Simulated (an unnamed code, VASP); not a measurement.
# InBi (buckled honeycomb sheet of InBi): VASP beside the unnamed code

One calculation is typed for both programs; each brings its own data sets. How far apart do they land? Of the first pair: The structure shown is the end of the unnamed-code relaxation below.

Method: plane waves, with VASP 6.6.1 beside it; PBE, in the unnamed code.

**1. Set-up**

The cell holds 2 atoms: 1 In and 1 Bi. Cell: a = 4.814 Å, b = 4.814 Å, c = 13.600 Å, α = 90.0°, β = 90.0°, γ = 120.0°. As first built, before any earlier steps moved the atoms or strained the cell (in the runner's words): own sheet built from covalent radii; start for a relaxation. Vacuum lies along c.

**2. The unnamed code: relaxation, PBE**

The unnamed code runs on its PAW soft_1 files.

This run makes the geometry at which the two programs are then compared.

File input.yaml:

```yaml
crystal:
  lattice:
    - [4.843525935, -2.845e-07, 0.0]
    - [-2.4217627211, 4.1946166458, 0.0]
    - [0.0, 0.0, 13.6]
  atoms:
    - { symbol: In, position: [0.3333333333, 0.6666666667, 0.5307574926] }
    - { symbol: Bi, position: [0.6666666667, 0.3333333333, 0.4692425074] }
kpoints:
  mp_grid: { grid: [6, 6, 1] }
scf:
  occupations: { method: fermi_dirac, width: 0.05 }
  max_iter: 100
  lower_state_search: "off"
hamiltonian:
  xc: pbe
  pseudopotentials: { kind: paw, paw: { folder: soft_1 } }
relax:
  adjacent_minimum: "off"
  f_tol: 0.01
  max_steps: 60
  cell: { fix: [c, alpha, beta] }
```

Started as:

```
> dft run input.yaml --threads 4 --pin off --max-ram 10240MiB --backend cpu --events-out ev --progress --plain --runs-dir out
```

Numbers of over 12 decimals in the logs are rounded to 6 here.

The program printed:

```text
Engine: dft, x86_64-unknown-linux-gnu
Pseudopotentials: kind: paw
Pseudopotential: In, paw, valence charge 13, recommended cutoff 420 eV (normal), soft_1/In.paw
Pseudopotential: Bi, paw, valence charge 15, recommended cutoff 420 eV (normal), soft_1/Bi.paw
Functional definition: PBE
  parameter kappa = 0.804
  parameter beta = 0.066725
  exchange = pbe_x(kappa = kappa, mu = beta*pi^2/3)
  correlation = pbe_c(beta = beta)
Crystal: 2 atoms, lattice volume = 276.308 Å³
Basis set: ecut = 420 eV, 5379 PW (Γ), exchange–correlation on 72×72×192 points (8 copies of the dense FFT grid, shifted against one another)
Bands: 18, of which v1, the nominal top of the filled ones, is band 14 counted from 1 (13 counted from 0)
Symmetry: 6 space group operations
Space group: P3m1 (ITA 156), of the structure as read, at distance tolerance 6.5e-5 Å
k-points: 7 of 36 (time reversal used)
Non-local potential: In, projectors of the file, l = 0: 2, l = 1: 2, l = 2: 2, l = 3: 1
Non-local potential: Bi, projectors of the file, l = 0: 2, l = 1: 2, l = 2: 2, l = 3: 1
PAW form: soft (Blöchl's): semilocal exchange-correlation on the pseudo side does not see the compensation charge
PAW one-centre angular grid: In, 590 points (default); XC on 64 Gauss nodes
PAW one-centre angular grid: Bi, 590 points (default); XC on 64 Gauss nodes
Initial density: superposition of atomic densities (neutral atoms: chi_scale 0, normalization atom)
Initial wavefunctions: pseudopotential atomic-orbital guess
Functional: x = pbe(κ = 0.804, μ = 0.219515), c = pbe(β = 0.066725)
iter 1 solved again at ethr=2.04e-3 eV; its pass at ethr=3.10e-3 eV (dr2=5.71e-1 eV) is discarded
SCF iter   1: F=—  HF=-17996.618129 eV  |F-HF|=—  |Δ(HF+E_count)|=         —  Δρ=9.88e-3  dr2=5.69e-1  ethr=2.04e-3  ⟨swp⟩=1.0  Hψ=940  notcnv=0
preconditioner: auto → Resta (q_TF=auto, 1.863 Å⁻¹)  ε∞=1.5  [insulator: Δε(μ)=0.278 eV  Ē_g=12.953 eV  σ=0.050 eV  W_gap=0.87  n_scr=38 (ndim 8)  ℏωp=9.5 eV  f_vac=0.626  D(μ)=0.20/eV (n_scr^D=0)  ε∞_Penn≈1.5  vacuum switching on, ρ_ref=1.2e-2 e/Å³]
SCF iter   2: F=—  HF=-17996.497788 eV  |F-HF|=—  |Δ(HF+E_count)|=   1.20e-1  Δρ=4.89e-3  dr2=1.16e-1  ethr=2.03e-3  ⟨swp⟩=3.1  Hψ=204  notcnv=0
preconditioner: auto → LDOS  [insulator: Δε(μ)=0.191 eV  Ē_g=13.163 eV  σ=0.050 eV  W_gap=0.72  n_scr=38 (ndim 8)  ℏωp=9.5 eV  f_vac=0.637  D(μ)=0.38/eV (n_scr^D=2)  ε∞_Penn≈1.5  β→1.0]
SCF iter   3: F=—  HF=-17996.484938 eV  |F-HF|=—  |Δ(HF+E_count)|=   1.29e-2  Δρ=1.94e-3  dr2=2.81e-2  ethr=4.15e-4  ⟨swp⟩=4.1  Hψ=328  notcnv=0
SCF iter   4: F=—  HF=-17996.481934 eV  |F-HF|=—  |Δ(HF+E_count)|=   3.00e-3  Δρ=6.04e-4  dr2=2.07e-3  ethr=1.00e-4  ⟨swp⟩=2.4  Hψ=241  notcnv=0
SCF iter   5: F=—  HF=-17996.481603 eV  |F-HF|=—  |Δ(HF+E_count)|=   3.32e-4  Δρ=1.50e-4  dr2=4.89e-5  ethr=7.40e-6  ⟨swp⟩=2.0  Hψ=207  notcnv=0
SCF iter   6: F=—  HF=-17996.481644 eV  |F-HF|=—  |Δ(HF+E_count)|=   4.10e-5  Δρ=3.09e-5  dr2=2.01e-6  ethr=1.75e-7  ⟨swp⟩=2.0  Hψ=193  notcnv=0
SCF iter   7: F=-17996.481646 eV  HF=-17996.481646 eV  |F-HF|=2.56e-7  |Δ(HF+E_count)|=   2.25e-6  Δρ=7.12e-6  dr2=8.09e-8  ethr=3.57e-10  ⟨swp⟩=4.0  Hψ=633  notcnv=0
SCF 1 converged in 7 iterations: F = -17996.481646 eV  dr2 = 8.09e-8
  greatest PAW one-centre occupation: 0.987 electrons in one spin orbital (limit 2), on the Bi atom at site 1 (counted from 0), in its partial waves of l = 2
relax step   1: F+E_penalty+E_count = -17996.48164609 eV  Δ(F+E_penalty+E_count) = +0.000e0 eV  max|allowed force component| = 3.903e-3 eV/Å  Δτ_max = 0.0000 Å  P = -0.097 GPa  Ω = 276.308 Å³  fix = [c, alpha, beta]  reactions: c -0.002 GPa  (7 SCF iters, dr2 threshold 1.00e-7 eV, accepted)
[...]
relax step   2: F+E_penalty+E_count = -17996.48303644 eV  Δ(F+E_penalty+E_count) = -1.390e-3 eV  max|allowed force component| = 9.181e-3 eV/Å  Δτ_max = 0.0064 Å  P = -0.038 GPa  Ω = 274.046 Å³  energy of the carried Pulay correction = +6.248e-5 eV  fix = [c, alpha, beta]  reactions: c -0.005 GPa  (6 SCF iters, dr2 threshold 5.23e-8 eV, accepted)
[...]
relax step   3: F+E_penalty+E_count = -17996.48307703 eV  Δ(F+E_penalty+E_count) = -4.059e-5 eV  max|allowed force component| = 2.947e-2 eV/Å  Δτ_max = 0.0047 Å  P = +0.024 GPa  Ω = 272.810 Å³  energy of the carried Pulay correction = +9.699e-5 eV  fix = [c, alpha, beta]  reactions: c +0.014 GPa  (6 SCF iters, dr2 threshold 7.45e-9 eV, accepted)
[...]
relax step   4: F+E_penalty+E_count = -17996.48324895 eV  Δ(F+E_penalty+E_count) = -1.719e-4 eV  max|allowed force component| = 1.168e-3 eV/Å  Δτ_max = 0.0058 Å  P = +0.000 GPa  Ω = 272.901 Å³  energy of the carried Pulay correction = +9.444e-5 eV  fix = [c, alpha, beta]  reactions: c -0.001 GPa  (5 SCF iters, dr2 threshold 5.43e-8 eV, accepted)
[...]
relax step   5: F+E_penalty+E_count = -17996.48314809 eV  Δ(F+E_penalty+E_count) = +1.009e-4 eV  max|allowed force component| = 1.160e-3 eV/Å  Δτ_max = 0.0000 Å  P = +0.000 GPa  Ω = 272.901 Å³  fix = [c, alpha, beta]  reactions: c -0.001 GPa  stress off target by 8.48e-4 GPa on what of the cell is left free  SCF on the basis re-selected at this cell (its energy is not comparable with the rows above)  (5 SCF iters)
basis re-selected at this cell: Δ(F+E_penalty+E_count) = +1.009e-4 eV, ΔP = -0.000 GPa vs the last step (what re-selecting the basis moved, of the pressure what is left beyond the Pulay correction that the steps carried, after the strain that the cell walked since its last selection, with what the two solves' SCF thresholds leave and, on support functions, any second-order correction that the steps lacked; it is no m [...]
SCF converged after 5 iterations
Free energy (F): -17996.483148 eV
Harris-Foulkes:  -17996.483148 eV  (|F-HF|=7.28e-12)
Internal energy: -17996.479509 eV  (E = F + TS)
E sigma→0 (E₀):  -17996.481329 eV
Entropy (-TS):   -0.003639 eV (-1.819 meV/atom)
Fermi energy:    -1.213065 eV
--- Per-component energies (eV) ---
  E_band       = -431.288209
  E_kinetic    = 470.531789
  E_local      = -8163.640263  (includes V_loc(G=0)·N_el)
  E_nonlocal   = 734.241198
  E_hartree    = 3657.940025
  E_xc         = -292.691600
  E_vxc        = -217.834123  (∫ρ·V_xc dr)
  E_paw        = -14871.761006  (= ΣΔE_a)
  E_vpaw       = -570.467002  (= ΣTr[D̂ρ^β])
  E_aug_tail   = 0.000361  (compensation charges beyond the density's cutoff)
  E_ewald      = 468.899987
  E_smearing   = -0.003639  (= −TS)
  E_closure    = -0.000000  (closes the sum)
  Σ components = -17996.483148   (vs F -17996.483148, Δ=0.00e0)
--- Forces (eV/Å), atoms counted from 1 ---
  atom   1  In     0.00000000     0.00000000    -0.00116017
  atom   2  Bi    -0.00000000     0.00000000     0.00115946
  max |Σ_I F_I| component: 7.11e-7 eV/Å
--- Stress (GPa, compression-positive) ---
        0.000848       0.000000      -0.000000
        0.000000       0.000848      -0.000000
       -0.000000      -0.000000      -0.000941
  P = ⅓ Tr σ = 0.0003 GPa (0.003 kbar)
--- Relaxed structure (4 steps of the walk, 4 accepted, 1 SCFs on fresh bases) ---
  F+E_penalty+E_count = -17996.48314809 eV   max|allowed force component| = 1.160e-3 eV/Å   (the final SCF, on the basis selected at the relaxed cell)
  cell:  # Å, volume = 272.9007 Å³
    - [4.813573, -2.8274966824414753e-7, 0]
    - [-2.406786, 4.168677, 0]
    - [0, 0, 13.6]
  atoms:
    - { symbol: In, position: [0.333333, 0.666667, 0.531315] }
    - { symbol: Bi, position: [0.666667, 0.333333, 0.468685] }
```

The job ended after 4.6 s (4 threads of Intel Xeon Platinum 8259CL at 2.50GHz (Skylake/Cascade Lake), shared host; peak memory 0.55 GiB).

Reading the cycles: dr2 is the Hartree energy of the density residual (eV), the measure of convergence; HF is the Harris–Foulkes estimate of the energy, which meets the free energy F at convergence.

**3. VASP: single point, PBE, cell relaxed in part, pair 1**

The same cell, functional, mesh and smearing now go to VASP, with its own data sets.

Lines of VASP's logs that name or quote its potential files are left out.

File INCAR:

```
PREC = Accurate ; ENCUT = 520
EDIFF = 1E-6 ; ISMEAR = -1
SIGMA = 0.05 ; LREAL = F
LASPH = T ; NELM = 60
ALGO = Normal ; ISIF = 2
LWAVE = F ; LCHARG = F
GGA = PE ; NBANDS = 21
```

File POSCAR:

```
InBi
1.0
    4.8135729943     -0.0000002827      0.0000000000
   -2.4067862523      4.1686766374      0.0000000000
    0.0000000000      0.0000000000     13.6000000000
In Bi
1 1
Direct
    0.3333333333      0.6666666667      0.5313154835
    0.6666666667      0.3333333333      0.4686845165
```

File KPOINTS:

```
Automatic mesh
0
Gamma
  6 6 1
```

Potentials, in the order of the species: In_d and Bi_d (PBE family, release 64).

Started as:

```
> mpirun -np 1 vasp_std > vasp.out
```

The program printed:

```text
[banner, memory and clock lines left out]
POSCAR found type information on POSCAR InBi
 POSCAR found :  2 types and       2 ions
 LDA part: xc-table for (Slater+PW92), standard interpolation
 POSCAR, INCAR and KPOINTS ok, starting setup
 FFT: planning ... GRIDC
 FFT: planning ... GRID_SOFT
 FFT: planning ... GRID
 WAVECAR not read
 entering main loop
N       E                     dE             d eps       ncg     rms          rms(c)
DAV:   1     0.226821628858E+03    0.22682E+03   -0.12407E+04   302   0.107E+03
DAV:   2     0.119317346378E+02   -0.21489E+03   -0.21206E+03   322   0.295E+02
DAV:   3    -0.529803218262E+01   -0.17230E+02   -0.17173E+02   354   0.115E+02
DAV:   4    -0.590504965193E+01   -0.60702E+00   -0.60682E+00   340   0.253E+01
DAV:   5    -0.594344472885E+01   -0.38395E-01   -0.38395E-01   459   0.514E+00    0.276E+00
DAV:   6    -0.582299649574E+01    0.12045E+00   -0.24050E-01   363   0.417E+00    0.150E+00
DAV:   7    -0.579002139272E+01    0.32975E-01   -0.11663E-01   385   0.231E+00    0.366E-01
DAV:   8    -0.578674631118E+01    0.32751E-02   -0.17445E-02   363   0.127E+00    0.216E-01
DAV:   9    -0.578542724201E+01    0.13191E-02   -0.21778E-03   329   0.308E-01    0.798E-02
DAV:  10    -0.578424012545E+01    0.11871E-02   -0.82363E-04   372   0.126E-01    0.367E-02
DAV:  11    -0.578399478845E+01    0.24534E-03   -0.23421E-04   364   0.866E-02    0.158E-02
DAV:  12    -0.578413926569E+01   -0.14448E-03   -0.20832E-04   294   0.504E-02    0.173E-02
DAV:  13    -0.578461987003E+01   -0.48060E-03   -0.76835E-05   309   0.420E-02    0.939E-03
DAV:  14    -0.578474459247E+01   -0.12472E-03   -0.28876E-06   268   0.143E-02    0.539E-03
DAV:  15    -0.578496308375E+01   -0.21849E-03   -0.87494E-06   258   0.118E-02    0.272E-03
DAV:  16    -0.578498409426E+01   -0.21011E-04   -0.47331E-07   283   0.490E-03    0.145E-03
DAV:  17    -0.578500572479E+01   -0.21631E-04   -0.82777E-07   248   0.289E-03    0.530E-04
DAV:  18    -0.578500926090E+01   -0.35361E-05   -0.14379E-07   268   0.165E-03    0.275E-04
DAV:  19    -0.578501001343E+01   -0.75254E-06   -0.40380E-08   258   0.113E-03
   1 F= -.57850100E+01 E0= -.57831368E+01  d E =-.374638E-02
```

(Continued in part 2 of 2.)

[Lines on the potential files, build, host, timing and source positions are cut from VASP's logs without a mark.]

[Logs are printed without paths, hosts, clocks, repeated set-up lines and the standing remarks that a program may print on its own settings, such as how far it seeks lower states.]

[Hosts, paths, dates, database ids (printed as entryN), source tags and the programs' standing remarks are cut or masked in the printed files.]

[VASP runs that did not converge can be left out without a line of their own.]
